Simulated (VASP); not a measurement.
# Na6N (Pm-3m) in VASP: single point with PBE

Aim: the single point of Na6N with PBE.

All numbers are computed with VASP 6.6.1; they aren't measurements. Logs are shortened: lines on timing, memory, paths and dates and some standing lists are left out, and cuts for length are marked.

### 1 The cell of the first run

It takes space group Pm-3m (No. 221, cubic). The conventional cell has a = 8.093 Å, b = 8.093 Å, c = 8.093 Å, α = 90.00°, β = 90.00°, γ = 90.00°. Na (site symmetry 4mm) has 5 Na at 3.17 to 3.48 Å as nearest neighbours.

The cell was built by a generator and needn't be a form met in nature.

### 2 Single point, PBE (species swapped into the SmB6 type (Pm-3m, No. 221))

The input, INCAR:

```
SYSTEM = Na6N
PREC = Accurate ; ENCUT = 520
EDIFF = 1E-6 ; ISMEAR = 0
SIGMA = 0.1 ; LREAL = .FALSE.
LASPH = .TRUE. ; NELM = 100
ALGO = Fast ; ISIF = 2
LWAVE = .FALSE. ; LCHARG = .FALSE.
GGA = PE ; NBANDS = 32
```

The input, KPOINTS:

```
regular mesh
0
G
  6 6 6
  0 0 0
```

The input, POSCAR:

```
Na6N
1.0
    8.0928564750      0.0000000000      0.0000000000
    0.0000000000      8.0928564750      0.0000000000
    0.0000000000      0.0000000000      8.0928564750
Na N
6 1
Direct
    0.0000000000      0.0000000000      0.3042547929
    0.0000000000      0.0000000000      0.6957452071
    0.3042547929      0.0000000000      0.0000000000
    0.6957452071      0.0000000000      0.0000000000
    0.0000000000      0.3042547929      0.0000000000
    0.0000000000      0.6957452071      0.0000000000
    0.5000000000      0.5000000000      0.5000000000
```

Potentials or basis: VASP PAW PBE potentials, release 64 (Na_pv, N).

Started as:

```bash
> cat potpaw_PBE.64/Na_pv/POTCAR potpaw_PBE.64/N/POTCAR > POTCAR
> mpirun -np 1 vasp_std > vasp.out
```

OUTCAR:

```text
SYSTEM = Na6N
   PREC = Accurate
   ENCUT = 520
   EDIFF = 1E-6
   ISMEAR = 0
   LREAL = .FALSE.
   LASPH = .TRUE.
   NELM = 100
   ISIF = 2
   GGA = PE

 ion  position               nearest neighbor table
   1  0.000  0.000  0.304-
   2  0.000  0.000  0.696-
   3  0.304  0.000  0.000-
   4  0.696  0.000  0.000-
   5  0.000  0.304  0.000-
   6  0.000  0.696  0.000-
   7  0.500  0.500  0.500-

  LATTYP: Found a simple cubic cell.
 ALAT       =     8.0928564750

  Lattice vectors:

 A1 = (   8.0928564750,   0.0000000000,   0.0000000000)
 A2 = (   0.0000000000,   8.0928564750,   0.0000000000)
 A3 = (   0.0000000000,   0.0000000000,   8.0928564750)

Analysis of symmetry for initial positions (statically):
=====================================================================
 Subroutine PRICEL returns:
 Original cell was already a primitive cell.

 Routine SETGRP: Setting up the symmetry group for a
 simple cubic supercell.

 Subroutine GETGRP returns: Found 48 space group operations
 (whereof 48 operations were pure point group operations)
 out of a pool of 48 trial point group operations.

The static configuration has the point symmetry O_h .

Analysis of symmetry for dynamics (positions and initial velocities):
=====================================================================
 Subroutine PRICEL returns:
 Original cell was already a primitive cell.

 Routine SETGRP: Setting up the symmetry group for a
 simple cubic supercell.

 Subroutine GETGRP returns: Found 48 space group operations
 (whereof 48 operations were pure point group operations)
 out of a pool of 48 trial point group operations.

The dynamic configuration has the point symmetry O_h .

 Subroutine INISYM returns: Found 48 space group operations
 (whereof 48 operations are pure point group operations),
 and found     1 'primitive' translations

----------------------------------------------------------------------------------------

                                     Primitive cell

  volume of cell :     530.0362

  direct lattice vectors                    reciprocal lattice vectors
     8.092856475  0.000000000  0.000000000     0.123565765  0.000000000  0.000000000
     0.000000000  8.092856475  0.000000000     0.000000000  0.123565765  0.000000000
     0.000000000  0.000000000  8.092856475     0.000000000  0.000000000  0.123565765

  length of vectors
     8.092856475  8.092856475  8.092856475     0.123565765  0.123565765  0.123565765

  position of ions in fractional coordinates (direct lattice)
     0.000000000  0.000000000  0.304254793
     0.000000000  0.000000000  0.695745207
     0.304254793  0.000000000  0.000000000
     0.695745207  0.000000000  0.000000000
     0.000000000  0.304254793  0.000000000
     0.000000000  0.695745207  0.000000000
     0.500000000  0.500000000  0.500000000

  ion indices of the primitive-cell ions
   primitive index   ion index
                 1           1
                 2           2
                 3           3
                 4           4
                 5           5
                 6           6
                 7           7

----------------------------------------------------------------------------------------

 KPOINTS: regular mesh

Automatic generation of k-mesh.
 Grid dimensions read from file:
 generate k-points for:    6    6    6

 Generating k-lattice:

  Cartesian coordinates                     Fractional coordinates (reciprocal lattice)
     0.020594294  0.000000000  0.000000000     0.166666667  0.000000000  0.000000000
     0.000000000  0.020594294  0.000000000     0.000000000  0.166666667  0.000000000
     0.000000000  0.000000000  0.020594294     0.000000000  0.000000000  0.166666667

  Length of vectors
     0.020594294  0.020594294  0.020594294

  Shift w.r.t. Gamma in fractional coordinates (k-lattice)
     0.000000000  0.000000000  0.000000000

 Subroutine IBZKPT returns following result:
 ===========================================

 Found     20 irreducible k-points:

 Following reciprocal coordinates:
            Coordinates               Weight
  0.000000  0.000000  0.000000      1.000000
  0.166667  0.000000  0.000000      6.000000
  0.333333  0.000000  0.000000      6.000000
  0.500000  0.000000  0.000000      3.000000
  0.166667  0.166667  0.000000     12.000000
  0.333333  0.166667  0.000000     24.000000
[... 12 lines left out ...]
  0.500000  0.500000  0.333333      6.000000
  0.500000  0.500000  0.500000      1.000000
   k-points           NKPTS =     20   k-points in BZ     NKDIM =     20   number of bands    NBANDS=     32
   number of dos      NEDOS =    301   number of ions     NIONS =      7
   total plane-waves  NPLWV = 216000
   dimension x,y,z NGX =    60 NGY =   60 NGZ =   60
   dimension x,y,z NGXF=   120 NGYF=  120 NGZF=  120
   ions per type =               6   1
   NGX,Y,Z   is equivalent  to a cutoff of  12.33, 12.33, 12.33 a.u.
   NGXF,Y,Z  is equivalent  to a cutoff of  24.65, 24.65, 24.65 a.u.
 SYSTEM =  Na6N
   PREC   = accura    normal or accurate (medium, high low for compatibility)
   ISTART =      0    job   : 0-new  1-cont  2-samecut
   ICHARG =      2    charge: 1-file 2-atom 10-const
   ISPIN  =      1    spin polarized calculation?
   LNONCOLLINEAR =      F non collinear calculations
   LSORBIT =      F    spin-orbit coupling
   LASPH  =      T    aspherical Exc in radial PAW
   ENCUT  =  520.0 eV  38.22 Ry    6.18 a.u.  15.05 15.05 15.05*2*pi/ulx,y,z
   NELM   =    100;   NELMIN=  2; NELMDL= -5     # of ELM steps
   EDIFF  = 0.1E-05   stopping-criterion for ELM
   LREAL  =      F    real-space projection
   EDIFFG = 0.1E-04   stopping-criterion for IOM
   NSW    =      0    number of steps for IOM
   IBRION =     -1    ionic relax: 0-MD 1-quasi-New 2-CG
   NFREE  =      0    steps in history (QN), initial steepest desc. (CG)
   ISIF   =      2    stress and relaxation
   ISYM   =      2    0-nonsym 1-usesym 2-fastsym
   POTIM  = 0.5000    time-step for ionic-motion
   TEBEG  =    0.0;   TEEND  =   0.0 temperature during run
   PSTRESS=    0.0 pullay stress
   NELECT =      47.0000    total number of electrons
   NUPDOWN=      -1.0000    fix difference up-down
   EMIN   =  10.00;   EMAX   =-10.00  energy-range for DOS
   EFERMI =   0.00;   METHOD = LEGACY
   ISMEAR =     0;   SIGMA  =   0.10  broadening in eV -4-tet -1-fermi 0-gaus
   EFERMI_NEDOS =   21; number of points for ismear=-14 and -15
   IALGO  =     68    algorithm
   IMIX   =      4    mixing-type and parameters
     AMIX     =   0.40;   BMIX     =  1.00
     AMIX_MAG =   1.60;   BMIX_MAG =  1.00
  volume/ion in A,a.u.               =      75.72       510.98
  Fermi-wavevector in a.u.,A,eV,Ry     =   0.730027  1.379551  7.251082  0.532939
  Thomas-Fermi vector in A             =   1.821895
   LORBIT       =      0    0 simple, 1 ext, 2 COOP (PROOUT), +10 PAW based schemes
   GGA     = PE    functional components
   LHFCALC =     F    Hartree Fock is set to
   AEXX    =    0.0000 exact exchange contribution
   IVDW    =     0    specifies the selected vdW correction
   LEPSILON=     F    determine dielectric tensor
   LRPA    =     F    only Hartree local field effects (RPA)
 non-spin polarized calculation
 RMM-DIIS sequential band-by-band and
 Gauss-broadening in eV      SIGMA  =   0.10
  energy-cutoff  :      520.00
  volume of cell :      530.04
 maximum number of plane-waves:     14328
   NGX = 31   NGY = 31   NGZ = 31

 number of electron      46.9999958 magnetization

 Free energy of the ion-electron system (eV)
  ---------------------------------------------------
  ext. energy  EPLUGINS =         0.00000000
  ---------------------------------------------------
  free energy    TOTEN  =        -6.73342493 eV

  energy without entropy =       -6.58246745  energy(sigma->0) =       -6.65794619

 E-fermi :  -1.8843     XC(G=0):  -4.3064

 val. band max:       -1.8872584940   @ k =   0.3333   0.1667   0.1667
 cond. band min:      -1.8756110874   @ k =   0.5000   0.3333   0.1667
 fundamental gap:      0.0116474066
 Fermi energy:        -1.8842554665

 k-point     1 :       0.0000    0.0000    0.0000
  band No.  band energies     occupation
      1     -27.3340      2.00000
      2     -27.3029      2.00000
      3     -27.3029      2.00000
      4     -27.2952      2.00000
      5     -27.2952      2.00000
      6     -27.2952      2.00000
[... 24 lines left out ...]
     31       1.0161      0.00000
     32       1.0161      0.00000

 k-point     2 :       0.1667    0.0000    0.0000
  band No.  band energies     occupation
      1     -27.3328      2.00000
      2     -27.3074      2.00000
      3     -27.3029      2.00000
      4     -27.2954      2.00000
      5     -27.2954      2.00000
      6     -27.2934      2.00000
[... 24 lines left out ...]
     31       0.6987      0.00000
     32       1.0351      0.00000

 k-point     3 :       0.3333    0.0000    0.0000
  band No.  band energies     occupation
      1     -27.3298      2.00000
      2     -27.3140      2.00000
      3     -27.3029      2.00000
      4     -27.2958      2.00000
      5     -27.2958      2.00000
      6     -27.2936      2.00000
[... 24 lines left out ...]
     31       0.3504      0.00000
     32       1.0333      0.00000

 k-point     4 :       0.5000    0.0000    0.0000
  band No.  band energies     occupation
      1     -27.3273      2.00000
      2     -27.3178      2.00000
      3     -27.3029      2.00000
      4     -27.2961      2.00000
      5     -27.2961      2.00000
      6     -27.2936      2.00000
[... 514 lines left out ...]
     31       0.5637      0.00000
     32       1.0849      0.00000

 k-point    19 :       0.5000    0.5000    0.3333
  band No.  band energies     occupation
      1     -27.3175      2.00000
      2     -27.3173      2.00000
      3     -27.3173      2.00000
      4     -27.2982      2.00000
      5     -27.2978      2.00000
      6     -27.2978      2.00000
[... 24 lines left out ...]
     31       1.1144      0.00000
     32       1.1144      0.00000

 k-point    20 :       0.5000    0.5000    0.5000
  band No.  band energies     occupation
      1     -27.3172      2.00000
      2     -27.3172      2.00000
      3     -27.3172      2.00000
      4     -27.2982      2.00000
      5     -27.2982      2.00000
      6     -27.2982      2.00000
[... 24 lines left out ...]
     31       1.1457      0.00000
     32       1.5849      0.00000

------------------------ aborting loop because EDIFF is reached ----------------------------------------

  FORCE on cell =-STRESS in cart. coord.  units (eV):
  Direction    XX          YY          ZZ          XY          YZ          ZX
  --------------------------------------------------------------------------------------
  -------------------------------------------------------------------------------------
  Total        0.1477733      0.1477733      0.1477733      0.0000000      0.0000000      0.0000000
  in kB        0.4466845      0.4466845      0.4466845      0.0000000      0.0000000      0.0000000
  external PRESSURE =       0.4466845 kB  Pullay stress =       0.0000000 kB

 VOLUME and BASIS-vectors are now :
 -----------------------------------------------------------------------------
  energy-cutoff  :      520.00
  volume of cell :      530.04
      direct lattice vectors                 reciprocal lattice vectors
     8.092856475  0.000000000  0.000000000     0.123565765  0.000000000  0.000000000
     0.000000000  8.092856475  0.000000000     0.000000000  0.123565765  0.000000000
     0.000000000  0.000000000  8.092856475     0.000000000  0.000000000  0.123565765

 POSITION                                       TOTAL-FORCE (eV/Angst)
 -----------------------------------------------------------------------------------
      0.00000      0.00000      2.46229         0.000000      0.000000      0.000814
      0.00000      0.00000      5.63057         0.000000     -0.000000     -0.000814
      2.46229      0.00000      0.00000         0.000814      0.000000      0.000000
      5.63057      0.00000      0.00000        -0.000814     -0.000000      0.000000
      0.00000      2.46229      0.00000         0.000000      0.000814     -0.000000
      0.00000      5.63057      0.00000         0.000000     -0.000814     -0.000000
      4.04643      4.04643      4.04643         0.000000      0.000000      0.000000
 -----------------------------------------------------------------------------------
    total drift:                                0.000000      0.000000     -0.000000

  FREE ENERGIE OF THE ION-ELECTRON SYSTEM (eV)
  ---------------------------------------------------
  free  energy   TOTEN  =        -6.7334249269 eV

  energy  without entropy=       -6.5824674467  energy(sigma->0) =       -6.65794619
```

Wall time 19 min (1 thread of Intel Xeon 6975P-C (Granite Rapids), shared host); peak memory 0.63 GiB.

What came out:

- Free energy: -6.7334 eV
- Pressure: 0.0 GPa
- Band gap on the k mesh: none (metal or under the smearing width)
